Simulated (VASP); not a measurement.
Computed with revTPSS meta-GGA, VASP's PBE PAW potentials (set 64) (plane waves; VASP).

Input for VASP

KPOINTS:
```
Regular mesh
0
G
 12 12 7
0 0 0
```

INCAR:
```
SYSTEM = Mg
PREC = Accurate
ENCUT = 520
EDIFF = 1E-6
NELM = 100
ALGO = Normal
LREAL = .FALSE.
LASPH = .TRUE.
ISMEAR = 1
SIGMA = 0.1
METAGGA = RTPSS
LMIXTAU = .TRUE.
LWAVE = .FALSE.
LCHARG = .FALSE.
IBRION = 2
ISIF = 3
NSW = 60
EDIFFG = -0.01
```

File POSCAR:
```
Mg
1
    1.6050000000    -2.7799420000     0.0000000000
    1.6050000000     2.7799420000     0.0000000000
    0.0000000000     0.0000000000     5.2100000000
Mg
2
Direct
  0.3333330000   0.6666670000   0.2500000000
  0.6666670000   0.3333330000   0.7500000000
```

POTCAR, in this order: Mg (PBE.64 set). Program: vasp_std.

What VASP printed:

### OSZICAR
```
       N       E                     dE             d eps       ncg     rms          rms(c)
DAV:   1     0.757103295129E+01    0.75710E+01   -0.21450E+03   912   0.973E+02
DAV:   2     0.850625157656E+00   -0.67204E+01   -0.63323E+01  1452   0.858E+01
DAV:   3     0.655261673288E+00   -0.19536E+00   -0.19512E+00  1662   0.179E+01
DAV:   4     0.652695696243E+00   -0.25660E-02   -0.25657E-02  1626   0.201E+00
DAV:   5     0.652661671122E+00   -0.34025E-04   -0.34025E-04  1674   0.243E-01    0.778E-01
DAV:   6    -0.587975803798E+01   -0.65324E+01   -0.84120E+00   936   0.307E+01    0.815E-01
DAV:   7    -0.593381124031E+01   -0.54053E-01   -0.23689E-01  1524   0.983E+00    0.982E-01
DAV:   8    -0.611380698410E+01   -0.18000E+00   -0.25529E-01  1428   0.147E+01    0.171E-01
DAV:   9    -0.610828792775E+01    0.55191E-02   -0.62150E-01   912   0.137E+01    0.682E-02
DAV:  10    -0.610831209058E+01   -0.24163E-04   -0.97675E-04  1506   0.341E-01    0.655E-02
DAV:  11    -0.610875775877E+01   -0.44567E-03   -0.11861E-04   996   0.159E-01    0.519E-02
DAV:  12    -0.610831581015E+01    0.44195E-03   -0.37502E-04  1014   0.302E-01    0.191E-02
DAV:  13    -0.610908082137E+01   -0.76501E-03   -0.14224E-04  1038   0.189E-01    0.164E-02
DAV:  14    -0.610899819930E+01    0.82622E-04   -0.99668E-06  1104   0.559E-02    0.557E-03
DAV:  15    -0.610908580746E+01   -0.87608E-04   -0.23867E-05  1020   0.859E-02    0.618E-04
DAV:  16    -0.610908968419E+01   -0.38767E-05   -0.80429E-07  1044   0.151E-02    0.727E-04
DAV:  17    -0.610908967641E+01    0.77798E-08   -0.38270E-08   606   0.361E-03
   1 F= -.61090897E+01 E0= -.61087889E+01  d E =-.610909E+01
       N       E                     dE             d eps       ncg     rms          rms(c)
DAV:   1    -0.611430281287E+01   -0.52131E-02   -0.19967E-02  1200   0.910E-01    0.453E-02
DAV:   2    -0.611440358537E+01   -0.10077E-03   -0.89215E-05  1044   0.745E-02    0.280E-02
DAV:   3    -0.611436551570E+01    0.38070E-04   -0.14941E-05  1128   0.285E-02    0.127E-03
DAV:   4    -0.611437185096E+01   -0.63353E-05   -0.29834E-06  1068   0.105E-02    0.825E-04
DAV:   5    -0.611437599959E+01   -0.41486E-05   -0.44205E-07   534   0.476E-03    0.406E-04
DAV:   6    -0.611437531727E+01    0.68232E-06   -0.92674E-08   516   0.194E-03
   2 F= -.61143753E+01 E0= -.61143357E+01  d E =-.528564E-02
       N       E                     dE             d eps       ncg     rms          rms(c)
DAV:   1    -0.611487742361E+01   -0.50142E-03   -0.29437E-03  1188   0.352E-01    0.161E-02
DAV:   2    -0.611489534995E+01   -0.17926E-04   -0.12981E-05  1038   0.285E-02    0.994E-03
DAV:   3    -0.611489311641E+01    0.22335E-05   -0.15322E-06  1074   0.962E-03    0.483E-04
DAV:   4    -0.611489382502E+01   -0.70861E-06   -0.42156E-07   522   0.370E-03
   3 F= -.61148938E+01 E0= -.61149303E+01  d E =-.580415E-02
       N       E                     dE             d eps       ncg     rms          rms(c)
DAV:   1    -0.611489600779E+01   -0.28914E-05   -0.14353E-05  1206   0.247E-02    0.105E-03
DAV:   2    -0.611489614143E+01   -0.13363E-06   -0.73436E-08   534   0.214E-03
   4 F= -.61148961E+01 E0= -.61149362E+01  d E =-.580647E-02
       N       E                     dE             d eps       ncg     rms          rms(c)
DAV:   1    -0.611511746079E+01   -0.22145E-03   -0.82422E-04  1236   0.165E-01    0.878E-03
DAV:   2    -0.611511549612E+01    0.19647E-05   -0.47723E-06  1002   0.169E-02    0.530E-03
DAV:   3    -0.611511432451E+01    0.11716E-05   -0.13560E-06   984   0.724E-03    0.263E-04
DAV:   4    -0.611511395655E+01    0.36796E-06   -0.62610E-08   492   0.210E-03
   5 F= -.61151140E+01 E0= -.61152078E+01  d E =-.217815E-03
       N       E                     dE             d eps       ncg     rms          rms(c)
DAV:   1    -0.611517929990E+01   -0.64975E-04   -0.50271E-04  1236   0.129E-01    0.815E-03
DAV:   2    -0.611517776061E+01    0.15393E-05   -0.29760E-06  1008   0.134E-02    0.499E-03
DAV:   3    -0.611517655898E+01    0.12016E-05   -0.12370E-06   858   0.679E-03    0.113E-04
DAV:   4    -0.611517647821E+01    0.80768E-07   -0.44775E-08   492   0.172E-03
   6 F= -.61151765E+01 E0= -.61152908E+01  d E =-.280337E-03
```

### OUTCAR
```
------------------------ aborting loop because EDIFF is reached ----------------------------------------
  FORCE on cell =-STRESS in cart. coord.  units (eV):
  Direction    XX          YY          ZZ          XY          YZ          ZX
  --------------------------------------------------------------------------------------
  Total        0.0105245      0.0105245      0.0003952      0.0000000     -0.0000000      0.0000000
  in kB        0.3731900      0.3731901      0.0140128      0.0000000     -0.0000000      0.0000000
  external PRESSURE =       0.2534643 kB  Pullay stress =       0.0000000 kB
  volume of cell :       45.18
      direct lattice vectors                 reciprocal lattice vectors
     1.598478499 -2.768646423  0.000000000     0.312797451 -0.180593663 -0.000000000
     1.598478499  2.768646423  0.000000000     0.312797451  0.180593663 -0.000000000
     0.000000000 -0.000000000  5.104809044     0.000000000  0.000000000  0.195893713
 POSITION                                       TOTAL-FORCE (eV/Angst)
 -----------------------------------------------------------------------------------
      1.59848      0.92288      1.27620         0.000000     -0.000000      0.000000
      1.59848     -0.92288      3.82861        -0.000000      0.000000      0.000000
 -----------------------------------------------------------------------------------
    total drift:                                0.000001     -0.000006      0.000001
  FREE ENERGIE OF THE ION-ELECTRON SYSTEM (eV)
  ---------------------------------------------------
  free  energy   TOTEN  =        -6.1151764782 eV

  energy  without entropy=       -6.1155194869  energy(sigma->0) =       -6.11529081

 reached required accuracy - stopping structural energy minimisation
```
(Selected blocks of OUTCAR.)

### CONTCAR
```
Mg
   1.00000000000000
     1.5984784987038929   -2.7686464228251655    0.0000000000000000
     1.5984784987038929    2.7686464228251655    0.0000000000000000
     0.0000000000000000   -0.0000000000000000    5.1048090437798104
  Mg
     2
Direct
     0.3333330000000032    0.6666669999999968    0.2500000000000000
     0.6666669999999968    0.3333330000000032    0.7500000000000000
```

Energy and stress use the plane-wave basis of the starting cell.

The compound is Mg in the hcp structure. This run relaxes it. Symmetry was kept, so distortions that lower it aren't found.
